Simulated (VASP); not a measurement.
A run of VASP 6.6.1 is set up as follows.

The input INCAR:

```
PREC = Accurate ; ENCUT = 520
EDIFF = 1E-7 ; ISMEAR = 0
SIGMA = 0.1 ; LREAL = F
LASPH = T ; NELM = 100
ALGO = Fast ; ISIF = 2
LWAVE = F ; LCHARG = F
LDIPOL = T ; IDIPOL = 3
DIPOL = 0.5 0.5 0.256 ; GGA = PE
IVDW = 12 ; NBANDS = 23
```

Contents of KPOINTS:

```
Automatic mesh
0
Gamma
  12 12 1
```

Contents of POSCAR:

```
Mo2C
1.0
    2.8837299939      0.0000000000      0.0000000000
   -1.4418649969      2.4973834324      0.0000000000
    0.0000000000      0.0000000000     22.5975465397
Mo C
2 1
Direct
    0.3333333333      0.6666666667      0.3119264854
    0.6666666667      0.3333333333      0.1991366626
    0.0000000000      0.0000000000      0.2555315740
```

Potentials or basis: VASP PAW PBE potentials, release 64 (Mo_sv, C).

Run with:

```bash
$ cat potpaw_PBE.64/Mo_sv/POTCAR potpaw_PBE.64/C/POTCAR > POTCAR
$ mpirun -np 1 vasp_std > vasp.out
```

Task: Estimate the largest force.

Result: 0.053 eV/Å.

Task: Estimate the band gap on the k mesh.

Result: None (metal or under the smearing width).

Task: Predict the dispersion energy per atom.

Result: -0.324 eV.

Forces in eV/Å, atoms in the order of the input:
```
Mo   0.000  0.000  0.053
Mo   0.000  0.000 -0.053
C    0.000  0.000  0.000
```

The PBE+D3(BJ) single point behind this (3 atoms in its input) took 45 s on one MPI rank of Intel Xeon 6975P-C (Granite Rapids). The host was shared with other jobs.
